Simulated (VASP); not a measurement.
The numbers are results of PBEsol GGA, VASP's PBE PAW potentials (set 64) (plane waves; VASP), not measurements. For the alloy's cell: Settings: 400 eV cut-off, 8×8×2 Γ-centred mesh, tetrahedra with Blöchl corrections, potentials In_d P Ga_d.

```csv
end member,E (eV/atom),V (Å³/atom),gap (eV)
GaP (zinc blende),-4.9607,20.04,1.45
InP (zinc blende),-4.5780,25.38,0.57
```

An ordered cell with a fraction 0.25 of the second end member relaxes to

Ga3InP4 is modelled in the trigonal space group R3m, hexagonal axes (No. 160), Pearson symbol hR8. Cell: a = b = 3.919 Å, c = 38.512 Å, α = β = 90.00°, γ = 120.00°. In on 3a is coordinated by 4 P at 2.471–2.535 Å (tetrahedral). P1 on 3a has 1 Ga at 2.342 Å and 3 In at 2.471 Å (tetrahedral). P2 on 3a is coordinated by 4 Ga at 2.355–2.384 Å (tetrahedral). P3 on 3a has 4 Ga at 2.355–2.384 Å (tetrahedral). P4 on 3a is coordinated by 3 Ga at 2.385 Å and 1 In at 2.535 Å (tetrahedral). Ga1 on 3a sees 4 P at 2.342–2.384 Å (tetrahedral). Ga2 on 3a sees 4 P at 2.355–2.384 Å (tetrahedral). Ga3 on 3a is surrounded by 4 P at 2.355–2.385 Å (tetrahedral). (Neighbours: up to the widest gap in distance over summed covalent radii, below 1.35, at either atom; cation-cation and far metal-metal contacts left out.)
(The calculation used a cell of 8 atoms; values per cell refer to that cell.)

Unless said otherwise, spin-orbit coupling is left out, though it shifts the bands of the heavy elements here.

Estimate the mixing energy, the deviation from a linear volume and the gap.

Its energy is -4.8368 eV/atom, so the mixing energy is 28 meV/atom. The volume of 21.34 Å³/atom lies -0.2 % from the linear mean. The gap is 1.01 eV against a linear mean of 1.23 eV, a bowing parameter of 1.2 eV for this ordering. This is the bowing of the smallest gap, which is indirect in GaP but direct at Γ in InP and the ordered cell. The bowing of the direct gap is larger, since GaP's direct gap is 1.83 eV.
